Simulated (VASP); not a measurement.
A convergence study with VASP on MgF2 (space group no. 136 when undisturbed): a few settings are varied, all else stays as given below, so the limit is that of these other settings. One atom is moved off its site, so that forces are finite.

```
MgF2
1.0
    4.59690     0.00000     0.00000
    0.00000     4.59690     0.00000
    0.00000     0.00000     3.03475
Mg F
2 4
Direct
  0.00000   0.00000   0.01648
  0.50000   0.50000   0.50000
  0.30300   0.30300   0.00000
  0.80300   0.19700   0.50000
  0.19700   0.80300   0.50000
  0.69700   0.69700   0.00000
```

All values below come from PBE GGA, VASP's PBE PAW potentials (set 64) (plane waves; VASP). The last row used: 400 eV cut-off, 6×6×8 Γ-centred mesh, Fermi-Dirac smearing of 0.050 eV, potentials Mg F.

Gaps are read on the run's mesh, which can miss a band edge.

```csv
setting,E (eV/atom),pressure (GPa),largest force (eV/Å),gap on the mesh (eV),irreducible k-points
EDIFF = 1E-01,-5.2561,-5.04,0.499,7.163,65
EDIFF = 1E-02,-5.2606,-5.20,0.506,7.234,65
EDIFF = 1E-03,-5.2606,-5.48,0.506,7.234,65
EDIFF = 1E-04,-5.2606,-4.78,0.506,7.252,65
EDIFF = 1E-05,-5.2606,-4.81,0.506,7.251,65
EDIFF = 1E-06,-5.2606,-4.93,0.506,7.250,65
EDIFF = 1E-07,-5.2606,-4.89,0.506,7.251,65
EDIFF = 1E-08,-5.2606,-4.90,0.506,7.251,65
EDIFF = 1E-10,-5.2606,-4.90,0.506,7.251,65
EDIFF = 1E-12,-5.2606,-4.90,0.506,7.251,65
```

The energy settles by EDIFF = 1E-02, while the pressure still scatters by tenths of a GPa at looser thresholds and settles only near 1E-07. At this fixed cut-off the pressure also holds the Pulay stress of the finite basis, which a tighter EDIFF doesn't remove.

Left out are rungs that failed or repeat a setting and relaxations that didn't move; long series are thinned to 24 rows.

The structure is a typed MgF2 crystal (space group no. 136). The cell was not relaxed at this level, it is distorted from the ideal structure.
